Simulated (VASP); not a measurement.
Output of a VASP run:

File OSZICAR:
```
...
DAV:   4    -0.964392256372E+02    0.58195E-03   -0.25876E-03  1840   0.313E-01    0.859E-02
DAV:   5    -0.964392710779E+02   -0.45441E-04   -0.94531E-04  1928   0.183E-01    0.499E-02
DAV:   6    -0.964392303706E+02    0.40707E-04   -0.43120E-04  2178   0.118E-01    0.190E-02
DAV:   7    -0.964392291949E+02    0.11757E-05   -0.78816E-05  1512   0.518E-02
  14 F= -.96439229E+02 E0= -.96443011E+02  d E =-.169910E-02
       N       E                     dE             d eps       ncg     rms          rms(c)
DAV:   1    -0.964391336760E+02    0.96695E-04   -0.25464E-02  1320   0.822E-01    0.264E-02
DAV:   2    -0.964392614300E+02   -0.12775E-03   -0.13453E-03  1626   0.189E-01    0.182E-02
DAV:   3    -0.964392673111E+02   -0.58811E-05   -0.82368E-05  1432   0.496E-02    0.182E-02
DAV:   4    -0.964392628456E+02    0.44654E-05   -0.24214E-05  1040   0.357E-02
  15 F= -.96439263E+02 E0= -.96442982E+02  d E =-.173275E-02
       N       E                     dE             d eps       ncg     rms          rms(c)
DAV:   1    -0.964387358634E+02    0.53145E-03   -0.99478E-02  1312   0.162E+00    0.522E-02
DAV:   2    -0.964392354624E+02   -0.49960E-03   -0.52722E-03  1634   0.372E-01    0.356E-02
DAV:   3    -0.964392636276E+02   -0.28165E-04   -0.35466E-04  1952   0.103E-01    0.380E-02
DAV:   4    -0.964392378023E+02    0.25825E-04   -0.12900E-04  1488   0.702E-02    0.212E-02
DAV:   5    -0.964392405780E+02   -0.27757E-05   -0.43059E-05  1288   0.423E-02
  16 F= -.96439241E+02 E0= -.96442878E+02  d E =-.171049E-02
       N       E                     dE             d eps       ncg     rms          rms(c)
DAV:   1    -0.964390894754E+02    0.14833E-03   -0.37311E-02  1328   0.994E-01    0.309E-02
DAV:   2    -0.964392684976E+02   -0.17902E-03   -0.19095E-03  1594   0.226E-01    0.202E-02
DAV:   3    -0.964392771849E+02   -0.86873E-05   -0.12170E-04  1656   0.591E-02    0.202E-02
DAV:   4    -0.964392703853E+02    0.67996E-05   -0.36426E-05  1136   0.399E-02
  17 F= -.96439270E+02 E0= -.96442969E+02  d E =-.174029E-02
       N       E                     dE             d eps       ncg     rms          rms(c)
DAV:   1    -0.964356283919E+02    0.36488E-02   -0.84276E-01  1288   0.471E+00    0.157E-01
DAV:   2    -0.964403238433E+02   -0.46955E-02   -0.42326E-02  1560   0.115E+00    0.196E-01
DAV:   3    -0.964397212983E+02    0.60255E-03   -0.68974E-03  1856   0.499E-01    0.102E-01
DAV:   4    -0.964395310048E+02    0.19029E-03   -0.11709E-03  2128   0.196E-01    0.636E-02
DAV:   5    -0.964395459892E+02   -0.14984E-04   -0.36639E-04  1872   0.121E-01    0.470E-02
DAV:   6    -0.964395206614E+02    0.25328E-04   -0.25387E-04  1856   0.101E-01    0.117E-02
DAV:   7    -0.964395202566E+02    0.40485E-06   -0.32595E-05  1176   0.347E-02
  18 F= -.96439520E+02 E0= -.96443035E+02  d E =-.249871E-03
       N       E                     dE             d eps       ncg     rms          rms(c)
DAV:   1    -0.964391596875E+02    0.36097E-03   -0.10130E-01  1272   0.163E+00    0.549E-02
DAV:   2    -0.964397236878E+02   -0.56400E-03   -0.50783E-03  1552   0.398E-01    0.687E-02
DAV:   3    -0.964396485573E+02    0.75130E-04   -0.81393E-04  1856   0.173E-01    0.357E-02
DAV:   4    -0.964396255946E+02    0.22963E-04   -0.13741E-04  1570   0.690E-02    0.221E-02
DAV:   5    -0.964396267959E+02   -0.12013E-05   -0.46384E-05  1264   0.461E-02
  19 F= -.96439627E+02 E0= -.96443218E+02  d E =-.356411E-03
```

**OUTCAR**
```
------------------------ aborting loop because EDIFF is reached ----------------------------------------
  FORCE on cell =-STRESS in cart. coord.  units (eV):
  Direction    XX          YY          ZZ          XY          YZ          ZX
  --------------------------------------------------------------------------------------
  Total       -2.4204232     -2.4204229     -1.1369898     -0.0000003      0.0000000     -0.0000000
  in kB       -8.3173803     -8.3173791     -3.9070757     -0.0000010      0.0000000     -0.0000000
  external PRESSURE =      -6.8472784 kB  Pullay stress =       0.0000000 kB
  volume of cell :      466.25
      direct lattice vectors                 reciprocal lattice vectors
     4.679082208  0.000000000  0.000000000     0.213717126  0.123389622  0.000000000
    -2.339540603  4.052203771  0.000000000     0.000000000  0.246779298  0.000000000
     0.000000000  0.000000000 24.590274648     0.000000000  0.000000000  0.040666484
 POSITION                                       TOTAL-FORCE (eV/Angst)
 -----------------------------------------------------------------------------------
      0.00000      0.00000      8.30845         0.000000      0.000000      0.012876
      2.33954      1.35073      9.05813         0.000000      0.000000     -0.008665
     -0.00000      2.70147      9.85201        -0.000000      0.000000      0.008487
      0.00000      0.00000     10.89791         0.000000      0.000000      0.007606
      2.33954      1.35073     11.84637         0.000000     -0.000000     -0.000492
     -0.00000      2.70147     12.74390         0.000000      0.000000      0.000492
      0.00000      0.00000     13.69237         0.000000     -0.000000     -0.007606
      2.33954      1.35073     14.73826        -0.000000     -0.000000     -0.008487
     -0.00000      2.70147     15.53215        -0.000000     -0.000000      0.008665
      0.00000      0.00000     16.28182         0.000000     -0.000000     -0.012876
 -----------------------------------------------------------------------------------
    total drift:                                0.000000     -0.000000      0.000000
  FREE ENERGIE OF THE ION-ELECTRON SYSTEM (eV)
  ---------------------------------------------------
  free  energy   TOTEN  =       -96.4396267959 eV

  energy  without entropy=      -96.4504000336  energy(sigma->0) =      -96.44321788

 reached required accuracy - stopping structural energy minimisation
```
(Selected blocks of OUTCAR.)

File POSCAR:
```
Nb(111) slab
1
    4.6790822083     0.0000000000    -0.0000000000
   -2.3395406028     4.0522037710    -0.0000000000
    0.0000000000    -0.0000000000    24.5902746477
Nb
10
Direct
  0.0000000000   0.0000000000   0.3252150000
  0.6666670000   0.3333330000   0.3640560000
  0.3333330000   0.6666670000   0.4028970000
  0.0000000000   0.0000000000   0.4417380000
  0.6666670000   0.3333330000   0.4805790000
  0.3333330000   0.6666670000   0.5194210000
  0.0000000000   0.0000000000   0.5582620000
  0.6666670000   0.3333330000   0.5971030000
  0.3333330000   0.6666670000   0.6359440000
  0.0000000000   0.0000000000   0.6747850000
```

### Question
Write an INCAR and KPOINTS that could have produced this output.

### Answer
Several could match; the one computed here: the input of the run itself, PBE GGA, plane waves, VASP's PBE PAW potentials (set 64).

### INCAR
```
ALGO = Normal
DIPOL = 0.5 0.5 0.5
EDIFF = 1E-5
EDIFFG = -0.03
ENCUT = 400
GGA = PE
IBRION = 2
IDIPOL = 3
ISIF = 2
ISMEAR = 1
LASPH = .TRUE.
LCHARG = .FALSE.
LDIPOL = .TRUE.
LMAXMIX = 4
LREAL = .FALSE.
LWAVE = .TRUE.
NELM = 100
NELMIN = 4
NSW = 50
PREC = Normal
SIGMA = 0.1
SYSTEM = Nb(111) slab
```

**KPOINTS**
```
Regular mesh
0
Gamma
  7 7 1
```

POTCAR, in this order: Nb_sv (PBE.64 set). Program: vasp_std.

The cell is a thin slab with vacuum, built from Nb (bcc): (111) face.
